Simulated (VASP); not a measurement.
Computed with PBEsol GGA with spin-orbit coupling, VASP's PBE PAW potentials (set 64) (plane waves; VASP).

A VASP calculation is set up with these files.

File POSCAR:
```
NdSb
4.4682080
  0.0000000000   0.7071067417   0.7071067417
  0.7071067417   0.0000000000   0.7071067417
  0.7071067417   0.7071067417   0.0000000000
Sb Nd
1 1
Cart
  0.7071067417   0.7071067417   0.7071067417
  0.0000000000   0.0000000000   0.0000000000
```

**KPOINTS**
```
Automatic mesh
0
Gamma
6 6 6
0 0 0
```

### INCAR
```
# general
SYSTEM       =NdSb
PREC         =Accurate
ENCUT        =300   # plane-wave cut-off (eV)
LREAL        =.False.   # projection in real space or not
LASPH        =.True.   # aspherical one-centre terms

# electronic loop
EDIFF        =1E-6   # SCF stop (eV)
NELM         =100   # most electronic steps
ALGO         =Normal
LMAXMIX      =6

# smearing
ISMEAR       =-1   # Fermi-Dirac
SIGMA        =0.05   # width (eV)

# functional
GGA          =PS   # PBEsol
GGA_COMPAT   =.False.

# spin
MAGMOM       =0.0 0.0 0.0 0.0 0.0 3.0
LSORBIT      =.True.
LNONCOLLINEAR=.True.

# ions
ISIF         =2   # forces and stress, cell fixed

# output
LWAVE        =.False.
LCHARG       =.False.
LORBIT       =11
```

POTCAR, in this order: Sb Nd (PBE.64 set). Program: vasp_ncl.

The resulting files:

### OUTCAR
```
 ion  position               nearest neighbor table
   1  0.500  0.500  0.500-   2 3.16   2 3.16   2 3.16   2 3.16   2 3.16   2 3.16
   2  0.000  0.000  0.000-   1 3.16   1 3.16   1 3.16   1 3.16   1 3.16   1 3.16
  LATTYP: Found a face centered cubic cell.
 ALAT       =     6.3190000000
 Subroutine PRICEL returns:
 Original cell was already a primitive cell.
 Subroutine GETGRP returns: Found 48 space group operations
The static configuration has the point symmetry O_h .
The dynamic configuration has the point symmetry O_h .
 Subroutine GETGRP returns: Found  8 space group operations
The overall configuration has the point symmetry C_4h.
 Subroutine INISYM returns: Found  8 space group operations
 Subroutine IBZKPT returns following result:
 Found     36 irreducible k-points:

 Following reciprocal coordinates:
            Coordinates               Weight
  0.000000  0.000000  0.000000      1.000000
  0.166667  0.000000  0.000000      8.000000
  0.333333  0.000000  0.000000      8.000000
  0.500000  0.000000  0.000000      4.000000
  0.166667  0.166667  0.000000      2.000000
  0.000000  0.166667  0.166667      4.000000
  0.333333  0.166667  0.000000      8.000000
...
```

**OSZICAR**
```
       N       E                     dE             d eps       ncg     rms          rms(c)
DAV:   1     0.176089562693E+03    0.17609E+03   -0.48280E+03  2232   0.119E+03
DAV:   2     0.157796577399E+02   -0.16031E+03   -0.15625E+03  2888   0.307E+02
DAV:   3    -0.117396263613E+02   -0.27519E+02   -0.26210E+02  3552   0.149E+02
DAV:   4    -0.141551603631E+02   -0.24155E+01   -0.23244E+01  4096   0.524E+01
DAV:   5    -0.144497901138E+02   -0.29463E+00   -0.28783E+00  3984   0.142E+01    0.581E+01
DAV:   6    -0.333438101698E+02   -0.18894E+02   -0.10764E+02  3412   0.998E+01    0.663E+01
DAV:   7    -0.144365546861E+02    0.18907E+02   -0.72650E+01  3654   0.974E+01    0.423E+01
DAV:   8    -0.145713575649E+02   -0.13480E+00   -0.58229E+00  4044   0.171E+01    0.196E+01
DAV:   9    -0.141546762137E+02    0.41668E+00   -0.16691E+00  4022   0.106E+01    0.972E+00
DAV:  10    -0.140496678839E+02    0.10501E+00   -0.54091E-01  4264   0.719E+00    0.507E+00
DAV:  11    -0.140258245551E+02    0.23843E-01   -0.29005E-01  4258   0.599E+00    0.164E+00
DAV:  12    -0.140311046743E+02   -0.52801E-02   -0.57858E-02  3872   0.269E+00    0.213E+00
DAV:  13    -0.140539195605E+02   -0.22815E-01   -0.61748E-02  4018   0.328E+00    0.104E+00
DAV:  14    -0.140539705770E+02   -0.51017E-04   -0.10658E-02  4152   0.937E-01    0.631E-01
DAV:  15    -0.140524928441E+02    0.14777E-02   -0.83219E-03  3860   0.116E+00    0.305E-01
DAV:  16    -0.140521636435E+02    0.32920E-03   -0.25576E-03  3800   0.563E-01    0.142E-01
DAV:  17    -0.140522318796E+02   -0.68236E-04   -0.13854E-03  3528   0.306E-01    0.107E-01
DAV:  18    -0.140522017951E+02    0.30084E-04   -0.97785E-04  2962   0.228E-01    0.846E-02
DAV:  19    -0.140522034633E+02   -0.16682E-05   -0.81440E-04  2820   0.207E-01    0.422E-02
DAV:  20    -0.140521730576E+02    0.30406E-04   -0.57466E-04  2752   0.166E-01    0.253E-02
DAV:  21    -0.140521573131E+02    0.15745E-04   -0.16846E-04  3432   0.106E-01    0.103E-02
DAV:  22    -0.140521570924E+02    0.22066E-06   -0.75039E-05  3348   0.705E-02    0.740E-03
DAV:  23    -0.140521537289E+02    0.33636E-05   -0.59505E-05  2552   0.526E-02    0.604E-03
DAV:  24    -0.140521535299E+02    0.19891E-06   -0.24488E-05  2760   0.362E-02    0.443E-03
DAV:  25    -0.140521529535E+02    0.57640E-06   -0.10388E-05  2760   0.252E-02    0.271E-03
DAV:  26    -0.140521530421E+02   -0.88526E-07   -0.24109E-06  2528   0.136E-02
   1 F= -.14052153E+02 E0= -.14038994E+02  d E =-.263173E-01  mag=     0.0000     0.0000     3.0864
```

**OUTCAR**
```
------------------------ aborting loop because EDIFF is reached ----------------------------------------
  FORCE on cell =-STRESS in cart. coord.  units (eV):
  Direction    XX          YY          ZZ          XY          YZ          ZX
  --------------------------------------------------------------------------------------
  Total       -0.3809948     -0.3809948     -0.3488944     -0.0000017      0.0000000      0.0000000
  in kB       -9.6770847     -9.6770847     -8.8617510     -0.0000431      0.0000000      0.0000000
  external PRESSURE =      -9.4053068 kB  Pullay stress =       0.0000000 kB
  volume of cell :       63.08
      direct lattice vectors                 reciprocal lattice vectors
     0.000000000  3.159500000  3.159500000    -0.158252888  0.158252888  0.158252888
     3.159500000  0.000000000  3.159500000     0.158252888 -0.158252888  0.158252888
     3.159500000  3.159500000  0.000000000     0.158252888  0.158252888 -0.158252888
 POSITION                                       TOTAL-FORCE (eV/Angst)
 -----------------------------------------------------------------------------------
      3.15950      3.15950      3.15950        -0.000000      0.000000      0.000000
      0.00000      0.00000      0.00000         0.000000     -0.000000     -0.000000
 -----------------------------------------------------------------------------------
    total drift:                               -0.000000      0.000000      0.000000
  FREE ENERGIE OF THE ION-ELECTRON SYSTEM (eV)
  ---------------------------------------------------
  free  energy   TOTEN  =       -14.0521530421 eV

  energy  without entropy=      -14.0258357852  energy(sigma->0) =      -14.03899441

 total charge

# of ion       s       p       d       f       tot
--------------------------------------------------
    1        1.132   1.420   0.011   0.000   2.563
    2        1.960   5.425   0.503   3.193  11.081
--------------------------------------------------
tot          3.092   6.845   0.514   3.193  13.643

 magnetization (x)

# of ion       s       p       d       f       tot
--------------------------------------------------
    1        0.000   0.000   0.000   0.000   0.000
    2        0.000   0.000   0.000   0.000   0.000
--------------------------------------------------
tot          0.000   0.000   0.000   0.000   0.000

 magnetization (y)

# of ion       s       p       d       f       tot
--------------------------------------------------
    1        0.000   0.000   0.000   0.000   0.000
    2        0.000   0.000   0.000   0.000   0.000
--------------------------------------------------
tot          0.000   0.000   0.000   0.000   0.000

 magnetization (z)

# of ion       s       p       d       f       tot
--------------------------------------------------
    1       -0.006  -0.060   0.002   0.000  -0.064
    2       -0.014  -0.097   0.029   3.034   2.952
--------------------------------------------------
tot         -0.020  -0.157   0.031   3.034   2.888

 Ion:    1  E_soc:     -0.1467121

 Ion:    2  E_soc:     -0.8920127
```
(Selected blocks of OUTCAR.)

At this cut-off the stress carries a Pulay error, which pulls relaxed volumes low.

The structure comes from a measured NdSb entry (Fm-3m) of the Crystallography Open Database, whose conditions weren't checked. The cell was not relaxed at this level. With one Nd per cell the run is ferromagnetic, whereas NdSb orders antiferromagnetically at low temperature. The 4f electrons are in the valence without a Hubbard U, and the printed moments are spin moments only, without the orbital part. The run is one of a series of settings (GGA_COMPAT = .FALSE., ISPIN removed, LNONCOLLINEAR = .TRUE., LSORBIT = .TRUE., MAGMOM = 0.0 0.0 0.0 0.0 0.0 3.0, program vasp_ncl against the base run), some of them coarse on purpose.
